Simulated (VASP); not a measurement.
## ZrH: molecular dynamics

Aim: follow ZrH in time and read averages from the run. The start is a cell from a database of measured crystal structures.

Method: PBEsol; plane waves and PAW (Zr_sv, H), in VASP 6.6.1.

## (1) Set-up

The structure is tetragonal, space group P4_2/mmc (No. 131). The conventional cell has a = 3.243 Å, b = 3.243 Å, c = 4.948 Å, α = 90.00°, β = 90.00°, γ = 90.00°. Nearest to Zr lie 4 H at 2.04 Å. H has 4 Zr at 2.04 Å nearest. Farther neighbours are not listed.

## (2) Relax the host

First cell and atoms are relaxed at a raised cutoff, so that later runs start from this functional's own cell.

Contents of INCAR:

```
SYSTEM = ZrH
PREC = Accurate
ENCUT = 350
EDIFF = 1E-06
NELM = 120
ISMEAR = 0
SIGMA = 0.1
LREAL = .FALSE.
ALGO = Normal
GGA = PS
NBANDS = 19
LASPH = .TRUE.
LORBIT = 11
LWAVE = .FALSE.
LCHARG = .FALSE.
KPAR = 4
IBRION = 2
NSW = 40
ISIF = 3
EDIFFG = -0.02
POTIM = 0.4
```

Contents of POSCAR:

```
ZrH
1.0
    3.2427916985      0.0000000000      0.0000000000
    0.0000000000      3.2427916985      0.0000000000
    0.0000000000      0.0000000000      4.9480000000
Zr H
2 2
Direct
    0.5000000000      0.0000000000      0.5000000000
    0.0000000000      0.5000000000      0.0000000000
    0.0000000000      0.0000000000      0.2500000000
    0.0000000000      0.0000000000      0.7500000000
```

Contents of KPOINTS:

```
Automatic mesh
0
Gamma
6 6 4
0 0 0
```

The projector-augmented-wave data sets are Zr_sv and H (PBE family, release 64).

Launch:

```sh
$ mpirun -np 4 vasp_std
```

The program printed:

```text
[banner, memory and clock lines left out]
running    4 mpi-ranks, on    1 nodes
 distrk:  each k-point on    1 cores,    4 groups
 distr:  one band on    1 cores,    1 groups

 POSCAR found type information on POSCAR ZrH
 POSCAR found :  2 types and       4 ions
|                                                                             |
|               ----> ADVICE to this user running VASP <----                  |
|                                                                             |
|     You enforced a specific xc type in the INCAR file but a different       |
|     [... a line on the potential file left out ...]
|     I HOPE YOU KNOW WHAT YOU ARE DOING!                                     |
|                                                                             |

 LDA part: xc-table for (Slater+PW92), standard interpolation
 POSCAR, INCAR and KPOINTS ok, starting setup
 FFT: planning ... GRIDC
 FFT: planning ... GRID_SOFT
 FFT: planning ... GRID
 WAVECAR not read
 entering main loop
       N       E                     dE             d eps       ncg     rms          rms(c)
DAV:   1     0.162536008430E+03    0.16254E+03   -0.11603E+04  1156   0.100E+03
DAV:   2    -0.141880568377E+02   -0.17672E+03   -0.17332E+03  1333   0.321E+02
DAV:   3    -0.284184961814E+02   -0.14230E+02   -0.14115E+02  2108   0.617E+01
DAV:   4    -0.286912482337E+02   -0.27275E+00   -0.27246E+00  1358   0.974E+00
DAV:   5    -0.287005864413E+02   -0.93382E-02   -0.93358E-02  1714   0.116E+00    0.201E+01
DAV:   6    -0.269351145458E+02    0.17655E+01   -0.29547E+00  1286   0.112E+01    0.772E+00
DAV:   7    -0.266122835020E+02    0.32283E+00   -0.16703E+00  1546   0.717E+00    0.118E+00
DAV:   8    -0.266212047381E+02   -0.89212E-02   -0.15084E-01  1463   0.216E+00    0.648E-01
DAV:   9    -0.266215472530E+02   -0.34251E-03   -0.93542E-03  1443   0.711E-01    0.152E-01
DAV:  10    -0.266212428612E+02    0.30439E-03   -0.68809E-04  1392   0.135E-01    0.457E-02
DAV:  11    -0.266212362352E+02    0.66260E-05   -0.59393E-05  1609   0.570E-02    0.643E-03
DAV:  12    -0.266212353146E+02    0.92064E-06   -0.29089E-06  1174   0.890E-03
   1 F= -.26621235E+02 E0= -.26615543E+02  d E =-.266212E+02
 curvature:   0.00 expect dE= 0.000E+00 dE for cont linesearch  0.000E+00
 trial: gam= 0.00000 g(F)=  0.242E-61 g(S)=  0.410E-01 ort = 0.000E+00 (trialstep = 0.100E+01)
 search vector abs. value=  0.410E-01
 bond charge predicted
       N       E                     dE             d eps       ncg     rms          rms(c)
DAV:   1    -0.268612753569E+02   -0.24004E+00   -0.77434E+00  1167   0.257E+01    0.508E+00
DAV:   2    -0.266763328222E+02    0.18494E+00   -0.72548E-01  1269   0.700E+00    0.156E+00
DAV:   3    -0.266313992309E+02    0.44934E-01   -0.23636E-01  1607   0.344E+00    0.923E-01
DAV:   4    -0.266367518462E+02   -0.53526E-02   -0.21472E-02  1495   0.633E-01    0.323E-01
DAV:   5    -0.266402453210E+02   -0.34935E-02   -0.13283E-02  1759   0.578E-01    0.171E-01
DAV:   6    -0.266404166288E+02   -0.17131E-03   -0.57682E-04  1329   0.192E-01    0.145E-02
DAV:   7    -0.266404279841E+02   -0.11355E-04   -0.28721E-05  1758   0.305E-02    0.614E-03
DAV:   8    -0.266404296307E+02   -0.16465E-05   -0.81655E-07   877   0.876E-03    0.217E-03
DAV:   9    -0.266404294721E+02    0.15852E-06   -0.17739E-07   636   0.347E-03
   2 F= -.26640429E+02 E0= -.26634632E+02  d E =-.191942E-01
 trial-energy change:   -0.019194  1 .order   -0.018909   -0.041003    0.003185
 step:   0.9304(harm=  0.9279)  dis= 0.00000  next Energy=   -26.640540 (dE=-0.193E-01)
 bond charge predicted
       N       E                     dE             d eps       ncg     rms          rms(c)
DAV:   1    -0.266415940027E+02   -0.11644E-02   -0.37508E-02  1170   0.181E+00    0.348E-01
DAV:   2    -0.266407387974E+02    0.85521E-03   -0.37318E-03  1312   0.497E-01    0.113E-01
DAV:   3    -0.266405121330E+02    0.22666E-03   -0.11475E-03  1664   0.240E-01    0.617E-02
DAV:   4    -0.266405330232E+02   -0.20890E-04   -0.90110E-05  1465   0.425E-02    0.231E-02
DAV:   5    -0.266405455061E+02   -0.12483E-04   -0.63458E-05  1742   0.388E-02    0.114E-02
DAV:   6    -0.266405449701E+02    0.53598E-06   -0.25721E-06   956   0.123E-02
   3 F= -.26640545E+02 E0= -.26634759E+02  d E =-.193097E-01
 curvature:  -0.46 expect dE=-0.101E-02 dE for cont linesearch -0.333E-06
 trial: gam= 0.05729 g(F)=  0.138E-62 g(S)=  0.218E-02 ort =-0.172E-03 (trialstep = 0.986E+00)
 search vector abs. value=  0.229E-02
 bond charge predicted
       N       E                     dE             d eps       ncg     rms          rms(c)
DAV:   1    -0.266452715384E+02   -0.47260E-02   -0.19629E-01  1140   0.377E+00    0.320E-01
DAV:   2    -0.266431564081E+02    0.21151E-02   -0.44782E-03  1244   0.502E-01    0.158E-01
DAV:   3    -0.266424778157E+02    0.67859E-03   -0.18780E-03  1337   0.326E-01    0.261E-02
DAV:   4    -0.266424827553E+02   -0.49397E-05   -0.38378E-05  1343   0.484E-02    0.127E-02
DAV:   5    -0.266424844042E+02   -0.16488E-05   -0.30065E-06  1123   0.134E-02    0.208E-03
DAV:   6    -0.266424844298E+02   -0.25638E-07   -0.22098E-07   666   0.399E-03
   4 F= -.26642484E+02 E0= -.26636834E+02  d E =-.193946E-02
 ZBRENT: can't locate minimum, use default step
 trial-energy change:   -0.001939  1 .order   -0.001938   -0.002137   -0.001739
 step:   3.9443(harm=  5.2982)  dis= 0.00000  next Energy=   -26.646287 (dE=-0.574E-02)
 bond charge predicted
       N       E                     dE             d eps       ncg     rms          rms(c)
DAV:   1    -0.266712319644E+02   -0.28748E-01   -0.17667E+00  1140   0.113E+01    0.958E-01
DAV:   2    -0.266520302420E+02    0.19202E-01   -0.40450E-02  1241   0.148E+00    0.476E-01
DAV:   3    -0.266457309525E+02    0.62993E-02   -0.17783E-02  1345   0.988E-01    0.789E-02
DAV:   4    -0.266457720096E+02   -0.41057E-04   -0.36950E-04  1375   0.147E-01    0.399E-02
DAV:   5    -0.266457848138E+02   -0.12804E-04   -0.27731E-05  1464   0.391E-02    0.696E-03
DAV:   6    -0.266457845750E+02    0.23884E-06   -0.14748E-06   874   0.101E-02
   5 F= -.26645785E+02 E0= -.26640741E+02  d E =-.523960E-02
 curvature:  -2.53 expect dE=-0.192E-03 dE for cont linesearch -0.186E-03
 trial: gam=-0.15140 g(F)=  0.184E-62 g(S)=  0.760E-04 ort = 0.411E-03 (trialstep = 0.158E+01)
 search vector abs. value=  0.402E-05
 reached required accuracy - stopping structural energy minimisation
```

Run time: 29 s. Hardware: 4 MPI ranks of AMD EPYC 7R43, shared host; peak memory 0.46 GiB.

The logs omit lines about the potential files and the build; timing stands in the text.

OUTCAR, selected parts (step 2):

```text
ion  position               nearest neighbor table
   1  0.500  0.000  0.500-   3 2.04   4 2.04   3 2.04   4 2.04   2 3.37   2 3.37   2 3.37   2 3.37
                             2 3.37   2 3.37   2 3.37   2 3.37
   2  0.000  0.500  0.000-   3 2.04   4 2.04   3 2.04   4 2.04   1 3.37   1 3.37   1 3.37   1 3.37
                             1 3.37   1 3.37   1 3.37   1 3.37
   3  0.000  0.000  0.250-   1 2.04   2 2.04   2 2.04   1 2.04
   4  0.000  0.000  0.750-   1 2.04   2 2.04   2 2.04   1 2.04

  LATTYP: Found a simple tetragonal cell.
 ALAT       =     3.2427916985
 C/A-ratio  =     1.5258457712

 Subroutine GETGRP returns: Found 16 space group operations
 (whereof  8 operations were pure point group operations)

The static configuration has the point symmetry D_2h.
 The point group associated with its full space group is D_4h.

 Found     30 irreducible k-points:

   k-points           NKPTS =     30   k-points in BZ     NKDIM =     30   number of bands    NBANDS=     19

   dimension x,y,z NGX =    20 NGY =   20 NGZ =   30
   dimension x,y,z NGXF=    40 NGYF=   40 NGZF=   60

   ENCUT  =  350.0 eV  25.72 Ry    5.07 a.u.   4.95  4.95  7.55*2*pi/ulx,y,z

   NELECT =      26.0000    total number of electrons

 k-points in reciprocal lattice and weights: Automatic mesh
   0.00000000  0.00000000  0.00000000       0.007
   0.16666667  0.00000000  0.00000000       0.028
   0.33333333  0.00000000  0.00000000       0.028
   0.50000000  0.00000000  0.00000000       0.014
   0.16666667  0.16666667  0.00000000       0.028
   0.33333333  0.16666667  0.00000000       0.056
   0.50000000  0.16666667  0.00000000       0.028
   0.33333333  0.33333333  0.00000000       0.028
   0.50000000  0.33333333  0.00000000       0.028
[...]
0.50000000  0.33333333  0.50000000       0.028
   0.50000000  0.50000000  0.50000000       0.007

 average (electrostatic) potential at core
       1 -74.8503       2 -74.8503       3 -28.5399       4 -28.5399

 E-fermi :   8.3588

 k-point     1 :       0.0000    0.0000    0.0000
  band No.  band energies     occupation
    ...
      9      -0.0902      2.00000
     10       4.9637      2.00000
     11       5.3412      2.00000
     12       5.5300      2.00000
     13       8.3629      0.95440
     14       9.2549      0.00000
     15       9.2549      0.00000
     16      10.5972      0.00000
     17      12.1291      0.00000
     18      13.2604      0.00000
    ...

 k-point     2 :       0.1667    0.0000    0.0000
  band No.  band energies     occupation
    ...
      8     -17.8956      2.00000
      9       0.3954      2.00000
     10       4.3290      2.00000
     11       5.7305      2.00000
     12       6.0210      2.00000
     13       8.6865      0.00000
     14       8.8368      0.00000
     15       9.5012      0.00000
     16      10.8399      0.00000
     17      11.5615      0.00000
    ...

 k-point     3 :       0.3333    0.0000    0.0000
  band No.  band energies     occupation
    ...
      9       1.4750      2.00000
     10       3.3448      2.00000
     11       6.3839      2.00000
     12       7.0609      2.00000
     13       7.9697      2.00000
     14       8.7930      0.00000
     15      10.1847      0.00000
     16      10.6447      0.00000
     17      10.9773      0.00000
     18      12.1366      0.00000
    ...

  Total       -0.0293187     -0.0293187      0.0784407      0.0000000      0.0000000      0.0000000
  in kB       -0.9333082     -0.9333082      2.4970229      0.0000000      0.0000000      0.0000000
  external PRESSURE =       0.2101355 kB  Pullay stress =       0.0000000 kB

  energy-cutoff  :      350.00
  volume of cell :       50.33
      direct lattice vectors                 reciprocal lattice vectors
     3.178535174 -0.000000000  0.000000000     0.314610330 -0.000000000  0.000000000
     0.000000000  3.178535174  0.000000000     0.000000000  0.314610330  0.000000000
     0.000000000  0.000000000  4.981678797     0.000000000  0.000000000  0.200735543

 POSITION                                       TOTAL-FORCE (eV/Angst)
 -----------------------------------------------------------------------------------
      1.58927     -0.00000      2.49084        -0.000000      0.000000     -0.000000
      0.00000      1.58927      0.00000         0.000000      0.000000     -0.000000
      0.00000      0.00000      1.24542        -0.000000      0.000000     -0.000000
      3.17854     -0.00000      3.73626        -0.000000      0.000000      0.000000
 -----------------------------------------------------------------------------------
    total drift:                                0.000000      0.000000      0.000000

  FREE ENERGIE OF THE ION-ELECTRON SYSTEM (eV)
  ---------------------------------------------------
  free  energy   TOTEN  =       -26.6457845750 eV

  energy  without entropy=      -26.6356973711  energy(sigma->0) =      -26.64074097

 reached required accuracy - stopping structural energy minimisation

 total charge
# of ion       s       p       d       tot
------------------------------------------
    1        2.187   5.990   1.639   9.817
    2        2.187   5.990   1.639   9.817
    3        0.591   0.016   0.000   0.607
    4        0.591   0.016   0.000   0.607
--------------------------------------------------
tot          5.556  12.013   3.279  20.848

[... 3 further parts left out ...]
```

The k-mesh is coarse for a metal. The PAW data sets were made with PBE, which is usual practice but a small mismatch for other functionals. The run keeps the 16 symmetry operations of its start, so it cannot find a distortion of lower symmetry.

Relaxation path:

| step | energy less that of the first step (eV) | largest force (eV/Å) | pressure (GPa) | volume (Å³) |
| --- | --- | --- | --- | --- |
| 1 | 0.0000 | 0.0000 | -3.60 | 52.03 |
| 2 | -0.0192 | 0.0000 | 0.46 | 50.29 |
| 3 | -0.0193 | 0.0000 | 0.17 | 50.41 |
| 4 | -0.0212 | 0.0000 | 0.13 | 50.39 |
| 5 | -0.0246 | 0.0000 | 0.02 | 50.33 |

| conventional cell, symmetrised | before | after | change |
| --- | --- | --- | --- |
| a (Å) | 3.243 | 3.179 | -2.0 % |
| b (Å) | 3.243 | 3.179 | -2.0 % |
| c (Å) | 4.948 | 4.982 | +0.7 % |
| volume (Å³/atom) | 13.01 | 12.58 | -3.3 % |

Final coordinates:

```
Zr H
1.0
     3.17854    0.00000    0.00000
     0.00000    3.17854    0.00000
     0.00000    0.00000    4.98168
Zr H
2 2
Direct
  0.50000 0.00000 0.50000
  0.00000 0.50000 0.00000
  0.00000 0.00000 0.25000
  0.00000 0.00000 0.75000
```

Numbers from this step:

```yaml
electronic_cycles: 39
electrons: 26
free_energy_toten: -26.65 eV
energy_at_zero_smearing: -26.64 eV
fermi_energy: 8.359 eV
labelled_metallic_from_the_levels_on_this_mesh: yes
```

The run ended after 5 ionic steps, 0.025 eV below its first step, once forces and stress met EDIFFG = -0.02.

[end of part 1 of 3]

[Lines on the potential files, build, host, timing and source positions are cut from VASP's logs without a mark.]

[Logs are printed without paths, hosts, clocks, repeated set-up lines and the standing remarks that a program may print on its own settings, such as how far it seeks lower states.]

[Hosts, paths, dates, database ids (printed as entryN), source tags and the programs' standing remarks are cut or masked in the printed files.]

[Runs that stopped without an error message from VASP are left out.]
